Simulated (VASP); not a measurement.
Level of theory: PBEsol GGA with spin-orbit coupling, VASP's PBE PAW potentials (set 64) (plane waves; VASP).

VASP input:

File POSCAR:
```
TaN
1.0
  5.1943833033   0.0000000000   0.0000000000
 -2.5971916517   4.4984680269   0.0000000000
  0.0000000000   0.0000000000   2.9174172704
Ta N
3 3
direct
  0.0000000000   0.0000000000   1.0000000000
  0.3333330000   0.6666670000   0.5000000000
  0.6666670000   0.3333330000   0.5000000000
  0.5000000000   0.0000000000   1.0000000000
  0.5000000000   0.5000000000   1.0000000000
  0.0000000000   0.5000000000   1.0000000000
```

File KPOINTS_OPT:
```
k-points along high-symmetry lines
5
Line-mode
Reciprocal
  0.000000   0.000000   0.000000 ! GAMMA
  0.500000   0.000000   0.000000 ! M

  0.500000   0.000000   0.000000 ! M
  0.333333   0.333333   0.000000 ! K

  0.333333   0.333333   0.000000 ! K
  0.000000   0.000000   0.000000 ! GAMMA

  0.000000   0.000000   0.000000 ! GAMMA
  0.000000   0.000000   0.500000 ! A

  0.000000   0.000000   0.500000 ! A
  0.500000   0.000000   0.500000 ! L

  0.500000   0.000000   0.500000 ! L
  0.333333   0.333333   0.500000 ! H

  0.333333   0.333333   0.500000 ! H
  0.000000   0.000000   0.500000 ! A

  0.500000   0.000000   0.500000 ! L
  0.500000   0.000000   0.000000 ! M

  0.333333   0.333333   0.500000 ! H
  0.333333   0.333333   0.000000 ! K
```

File KPOINTS:
```
Automatic mesh
0
Gamma
6 6 9
0 0 0
```

**INCAR**
```
SYSTEM  =  TaN
PREC  =  Accurate; ENCUT  =  520; LREAL  =  F
LASPH  =  T
EDIFF  =  1E-6; NELM  =  100; ALGO  =  Normal
LMAXMIX  =  6
ISMEAR  =  0; SIGMA  =  0.05
GGA  =  PS; GGA_COMPAT  =  F
MAGMOM  =  0 0 0 0 0 0 0 0 0 0 0 0 0 0 0 0 0 0
LSORBIT  =  T
LWAVE  =  F; LCHARG  =  F
```

POTCAR, in this order: Ta_pv N (PBE.64 set). Program: vasp_ncl.

The run wrote:

OSZICAR:
```
       N       E                     dE             d eps       ncg     rms          rms(c)
DAV:   1     0.498762642046E+03    0.49876E+03   -0.26315E+04  3944   0.181E+03
DAV:   2    -0.358312931975E+02   -0.53459E+03   -0.51880E+03  4392   0.535E+02
DAV:   3    -0.795017562560E+02   -0.43670E+02   -0.42796E+02  4760   0.141E+02
DAV:   4    -0.807487991830E+02   -0.12470E+01   -0.12211E+01  4672   0.225E+01
DAV:   5    -0.807897349620E+02   -0.40936E-01   -0.40514E-01  4872   0.335E+00    0.463E+01
DAV:   6    -0.712710967101E+02    0.95186E+01   -0.60824E+01  4896   0.442E+01    0.204E+01
DAV:   7    -0.708906046547E+02    0.38049E+00   -0.61682E+00  5016   0.158E+01    0.111E+01
DAV:   8    -0.707374773386E+02    0.15313E+00   -0.11476E+00  4808   0.576E+00    0.366E+00
DAV:   9    -0.707137687216E+02    0.23709E-01   -0.11897E-01  4896   0.271E+00    0.544E-01
DAV:  10    -0.707125803448E+02    0.11884E-02   -0.23555E-02  4872   0.828E-01    0.272E-01
DAV:  11    -0.707122681496E+02    0.31220E-03   -0.12391E-03  4800   0.282E-01    0.104E-01
DAV:  12    -0.707121380339E+02    0.13012E-03   -0.17245E-03  4944   0.222E-01    0.315E-02
DAV:  13    -0.707121222369E+02    0.15797E-04   -0.16096E-04  4984   0.819E-02    0.144E-02
DAV:  14    -0.707121223761E+02   -0.13920E-06   -0.58553E-06  4584   0.185E-02
   1 F= -.70712122E+02 E0= -.70711542E+02  d E =-.116147E-02  mag=     0.0000    -0.0000     0.0000
       N       E                     dE             ncg
       N       E                     dE             ncg
```

### OUTCAR
```
------------------------ aborting loop because EDIFF is reached ----------------------------------------
  FORCE on cell =-STRESS in cart. coord.  units (eV):
  Direction    XX          YY          ZZ          XY          YZ          ZX
  --------------------------------------------------------------------------------------
  Total        0.2461611      0.2461611      0.1474270     -0.0000000      0.0000000     -0.0000000
  in kB        5.7853930      5.7853934      3.4648984     -0.0000000      0.0000000     -0.0000000
  external PRESSURE =       5.0118950 kB  Pullay stress =       0.0000000 kB
  volume of cell :       68.17
      direct lattice vectors                 reciprocal lattice vectors
     5.194383303  0.000000000  0.000000000     0.192515635  0.111148950  0.000000000
    -2.597191652  4.498468027  0.000000000     0.000000000  0.222297901  0.000000000
     0.000000000  0.000000000  2.917417270     0.000000000  0.000000000  0.342768931
 POSITION                                       TOTAL-FORCE (eV/Angst)
 -----------------------------------------------------------------------------------
      0.00000      0.00000      0.00000         0.000000      0.000000      0.000000
     -0.00000      2.99898      1.45871         0.000000     -0.000000      0.000000
      2.59719      1.49949      1.45871        -0.000000      0.000000     -0.000000
      2.59719      0.00000      0.00000         0.000000      0.000000      0.000000
      1.29860      2.24923      0.00000         0.000000      0.000000      0.000000
     -1.29860      2.24923      0.00000         0.000000      0.000000      0.000000
 -----------------------------------------------------------------------------------
    total drift:                               -0.000000      0.000000      0.000000
  FREE ENERGIE OF THE ION-ELECTRON SYSTEM (eV)
  ---------------------------------------------------
  free  energy   TOTEN  =       -70.7121223761 eV

  energy  without entropy=      -70.7109609037  energy(sigma->0) =      -70.71154164

 Ion:    1  E_soc:     -1.4176771

 Ion:    2  E_soc:     -1.2803855

 Ion:    3  E_soc:     -1.2803855

 Ion:    4  E_soc:     -0.0003091

 Ion:    5  E_soc:     -0.0003091

 Ion:    6  E_soc:     -0.0003091
```
(Selected blocks of OUTCAR.)

The structure comes from a measured TaN entry (P6/mmm) of the Crystallography Open Database, whose conditions weren't checked. It was relaxed first, with this symmetry kept. The symmetry fixes every atom's site, so the forces vanish whether or not the structure is stable. Later refinements of hexagonal TaN shift the N atoms off these sites, which lowers the symmetry; that structure wasn't run here.
